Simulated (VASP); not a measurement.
Output of a VASP run:

### OSZICAR
```
       N       E                     dE             d eps       ncg     rms          rms(c)
DAV:   1     0.325955788989E+02    0.32596E+02   -0.37857E+03   288   0.634E+02
DAV:   2    -0.126021836792E+02   -0.45198E+02   -0.42138E+02   336   0.113E+02
DAV:   3    -0.151334119053E+02   -0.25312E+01   -0.24597E+01   388   0.285E+01
DAV:   4    -0.151784778672E+02   -0.45066E-01   -0.44885E-01   340   0.406E+00
DAV:   5    -0.151791281913E+02   -0.65032E-03   -0.65023E-03   364   0.584E-01    0.445E+00
DAV:   6    -0.146818650279E+02    0.49726E+00   -0.68671E-01   316   0.384E+00    0.277E+00
DAV:   7    -0.145766371602E+02    0.10523E+00   -0.49247E-01   352   0.337E+00    0.105E+00
DAV:   8    -0.145760074645E+02    0.62970E-03   -0.26037E-02   328   0.975E-01    0.563E-02
DAV:   9    -0.145759976028E+02    0.98617E-05   -0.58632E-04   344   0.176E-01    0.279E-02
DAV:  10    -0.145760625026E+02   -0.64900E-04   -0.11549E-04   324   0.668E-02    0.133E-02
DAV:  11    -0.145760672134E+02   -0.47107E-05   -0.17154E-05   348   0.246E-02    0.925E-03
DAV:  12    -0.145760673453E+02   -0.13198E-06   -0.17754E-06   232   0.883E-03
   1 F= -.14576067E+02 E0= -.14575787E+02  d E =-.561259E-03
```

### OUTCAR
```
------------------------ aborting loop because EDIFF is reached ----------------------------------------
  FORCE on cell =-STRESS in cart. coord.  units (eV):
  Direction    XX          YY          ZZ          XY          YZ          ZX
  --------------------------------------------------------------------------------------
  Total        1.0556626      1.0556627      0.7197048      0.0000000      0.0000000      0.0000000
  in kB       12.9908355     12.9908366      8.8565859      0.0000000      0.0000000      0.0000000
  external PRESSURE =      11.6127527 kB  Pullay stress =       0.0000000 kB
  volume of cell :      130.20
      direct lattice vectors                 reciprocal lattice vectors
     2.280000000 -3.949076000  0.000000000     0.219298246 -0.126611896  0.000000000
     2.280000000  3.949076000  0.000000000     0.219298246  0.126611896  0.000000000
     0.000000000  0.000000000  7.230000000     0.000000000  0.000000000  0.138312586
 POSITION                                       TOTAL-FORCE (eV/Angst)
 -----------------------------------------------------------------------------------
      0.00000      0.00000      0.00000        -0.000000     -0.000000      0.000000
      2.28000      1.31636      4.58382        -0.000000      0.000000     -0.045629
      2.28000     -1.31636      2.64618        -0.000000     -0.000000      0.045629
      2.28000      1.31636      1.64844        -0.000000      0.000000     -0.145023
      2.28000     -1.31636      5.58156         0.000000     -0.000000      0.145023
 -----------------------------------------------------------------------------------
    total drift:                               -0.000000     -0.000000      0.000000
  FREE ENERGIE OF THE ION-ELECTRON SYSTEM (eV)
  ---------------------------------------------------
  free  energy   TOTEN  =       -14.5760673453 eV

  energy  without entropy=      -14.5755060859  energy(sigma->0) =      -14.57578672
```
(Selected blocks of OUTCAR.)

POSCAR:
```
Mg3Sb2
1
    2.2800000000    -3.9490760000     0.0000000000
    2.2800000000     3.9490760000     0.0000000000
    0.0000000000     0.0000000000     7.2300000000
Mg Sb
3 2
Direct
  0.0000000000   0.0000000000   0.0000000000
  0.3333330000   0.6666670000   0.6340000000
  0.6666670000   0.3333330000   0.3660000000
  0.3333330000   0.6666670000   0.2280000000
  0.6666670000   0.3333330000   0.7720000000
```

### Question
Reconstruct the remaining input files.

### Answer
Several could match; the one computed here: the input of the run itself, PBE GGA, plane waves, VASP's PBE PAW potentials (set 64).

**INCAR**
```
# general
SYSTEM   =  Mg3Sb2
PREC     =  Accurate
ENCUT    =  300   # plane-wave cut-off (eV)
LREAL    =  F   # projection in real space or not
LASPH    =  T

# electronic loop
EDIFF    =  1E-6   # SCF stop (eV)
NELM     =  100
ALGO     =  Normal   # blocked Davidson
LMAXMIX  =  4

# smearing
ISMEAR   =  -1   # Fermi-Dirac
SIGMA    =  0.02   # width (eV)

# functional
GGA      =  PE

# ions
ISIF     =  2   # forces and stress, cell fixed

# output
LWAVE    =  F
LCHARG   =  F
```

KPOINTS:
```
Automatic mesh
0
Gamma
5 5 3
0 0 0
```

POTCAR, in this order: Mg Sb (PBE.64 set). Program: vasp_std.

The structure is a typed Mg3Sb2 crystal (P-3m1). The cell was not relaxed at this level.
